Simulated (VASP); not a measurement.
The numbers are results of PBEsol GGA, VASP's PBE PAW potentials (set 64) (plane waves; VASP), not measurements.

VASP ran on this input.

### INCAR
```
SYSTEM = AgF
PREC = Accurate; ENCUT = 620; LREAL = .FALSE.
LASPH = .TRUE.
EDIFF = 1E-6; NELM = 100; ALGO = Normal
LMAXMIX = 4
ISMEAR = 1; SIGMA = 0.1
GGA = PS
IBRION = 2; NSW = 40; ISIF = 3
EDIFFG = -0.02; PSTRESS = 300
LWAVE = .FALSE.; LCHARG = .FALSE.
```

File KPOINTS:
```
Automatic mesh
0
Gamma
14 14 14
0 0 0
```

### POSCAR
```
AgF
1
    0.0000000000     2.3092038572     2.3092038572
    2.3092038572     0.0000000000     2.3092038572
    2.3092038572     2.3092038572     0.0000000000
Ag F
1 1
Direct
  0.0000000000   0.0000000000   0.0000000000
  0.5000000000   0.5000000000   0.5000000000
```

POTCAR, in this order: Ag F (PBE.64 set). Program: vasp_std.

The resulting files:

### OSZICAR
```
       N       E                     dE             d eps       ncg     rms          rms(c)
DAV:   1     0.121505986212E+03    0.12151E+03   -0.11372E+04  2720   0.158E+03
DAV:   2    -0.371663429465E+01   -0.12522E+03   -0.11658E+03  3014   0.332E+02
DAV:   3    -0.728993947596E+01   -0.35733E+01   -0.35529E+01  2999   0.602E+01
DAV:   4    -0.730375927569E+01   -0.13820E-01   -0.13819E-01  2934   0.397E+00
DAV:   5    -0.730383651603E+01   -0.77240E-04   -0.77240E-04  2974   0.304E-01    0.810E+00
DAV:   6    -0.675089093184E+01    0.55295E+00   -0.17695E+00  2854   0.207E+01    0.632E+00
DAV:   7    -0.672606246226E+01    0.24828E-01   -0.15637E-01  2714   0.625E+00    0.401E+00
DAV:   8    -0.671785035696E+01    0.82121E-02   -0.44708E-02  2814   0.249E+00    0.596E-01
DAV:   9    -0.671611550670E+01    0.17349E-02   -0.39652E-03  2869   0.906E-01    0.103E-01
DAV:  10    -0.671612100790E+01   -0.55012E-05   -0.40939E-04  2749   0.212E-01    0.641E-02
DAV:  11    -0.671612405674E+01   -0.30488E-05   -0.54328E-06  2809   0.400E-02    0.235E-02
DAV:  12    -0.671612242460E+01    0.16321E-05   -0.56165E-06  2754   0.278E-02    0.593E-03
DAV:  13    -0.671612234350E+01    0.81105E-07   -0.20787E-07  1402   0.568E-03
   1 F= -.21047787E+01 E0= -.21047925E+01  d E =-.210478E+01
       N       E                     dE             d eps       ncg     rms          rms(c)
DAV:   1    -0.895959765736E+01   -0.22435E+01   -0.46313E+01  2704   0.793E+01    0.123E+01
DAV:   2    -0.627259645944E+01    0.26870E+01   -0.74339E+00  2704   0.297E+01    0.305E+00
DAV:   3    -0.620200137546E+01    0.70595E-01   -0.18525E-01  2814   0.525E+00    0.198E+00
DAV:   4    -0.618835281302E+01    0.13649E-01   -0.11414E-02  2899   0.123E+00    0.654E-01
DAV:   5    -0.618736365279E+01    0.98916E-03   -0.17177E-03  2879   0.450E-01    0.456E-02
DAV:   6    -0.618738207751E+01   -0.18425E-04   -0.41590E-05  2769   0.788E-02    0.153E-02
DAV:   7    -0.618738081838E+01    0.12591E-05   -0.40758E-06  2834   0.373E-02    0.391E-03
DAV:   8    -0.618738093004E+01   -0.11166E-06   -0.79806E-07  1395   0.978E-03
   2 F= -.20789621E+01 E0= -.20790703E+01  d E =0.258165E-01
       N       E                     dE             d eps       ncg     rms          rms(c)
DAV:   1    -0.734416063641E+01   -0.11568E+01   -0.14142E+01  2704   0.449E+01    0.638E+00
DAV:   2    -0.656937550221E+01    0.77479E+00   -0.20005E+00  2704   0.152E+01    0.215E+00
DAV:   3    -0.653172341261E+01    0.37652E-01   -0.10821E-01  2769   0.538E+00    0.187E+00
DAV:   4    -0.652828026195E+01    0.34432E-02   -0.58561E-03  2834   0.981E-01    0.106E+00
DAV:   5    -0.652674093037E+01    0.15393E-02   -0.17002E-03  2834   0.417E-01    0.570E-02
DAV:   6    -0.652671398406E+01    0.26946E-04   -0.24756E-04  2904   0.274E-01    0.307E-02
DAV:   7    -0.652670853592E+01    0.54481E-05   -0.31051E-05  2784   0.811E-02    0.922E-03
DAV:   8    -0.652670794325E+01    0.59268E-06   -0.36831E-06  2729   0.255E-02
   3 F= -.21464177E+01 E0= -.21464944E+01  d E =-.416391E-01
```

### OUTCAR
```
------------------------ aborting loop because EDIFF is reached ----------------------------------------
  FORCE on cell =-STRESS in cart. coord.  units (eV):
  Direction    XX          YY          ZZ          XY          YZ          ZX
  --------------------------------------------------------------------------------------
  Total        4.3544316      4.3544316      4.3544316      0.0000000     -0.0000000     -0.0000000
  in kB      298.2289817    298.2289817    298.2289817      0.0000000     -0.0000000     -0.0000000
  external PRESSURE =      -1.7710183 kB  Pullay stress =     300.0000000 kB
  volume of cell :       23.39
      direct lattice vectors                 reciprocal lattice vectors
     0.000000000  2.269973247  2.269973247    -0.220266913  0.220266913  0.220266913
     2.269973247 -0.000000000  2.269973247     0.220266913 -0.220266913  0.220266913
     2.269973247  2.269973247  0.000000000     0.220266913  0.220266913 -0.220266913
 POSITION                                       TOTAL-FORCE (eV/Angst)
 -----------------------------------------------------------------------------------
      0.00000      0.00000      0.00000         0.000000      0.000000     -0.000000
      2.26997      2.26997      2.26997         0.000000      0.000000      0.000000
 -----------------------------------------------------------------------------------
    total drift:                                0.000000      0.000000      0.000000
  FREE ENERGIE OF THE ION-ELECTRON SYSTEM (eV)
  ---------------------------------------------------
  free  energy   TOTEN  =        -6.5267079432 eV

  energy  without entropy=       -6.5269379521  energy(sigma->0) =       -6.52678461
  enthalpy is  TOTEN    =        -2.1464177418 eV   P V=        4.3802902014

 reached required accuracy - stopping structural energy minimisation
```
(Selected blocks of OUTCAR.)

File CONTCAR:
```
AgF
   1.00000000000000
     0.0000000000000000    2.2699732466308866    2.2699732466308866
     2.2699732466308866   -0.0000000000000000    2.2699732466308866
     2.2699732466308866    2.2699732466308866    0.0000000000000000
  Ag              F
     1     1
Direct
     0.0000000000000000    0.0000000000000000    0.0000000000000000
     0.5000000000000000    0.5000000000000000    0.5000000000000000
```

Energy and stress use the plane-wave basis of the starting cell.

The structure was generated: AgF was put into the rock salt type (Fm-3m), which need not be its known phase. This run relaxes it under an external pressure of 30 GPa. Symmetry was kept, so distortions that lower it aren't found.
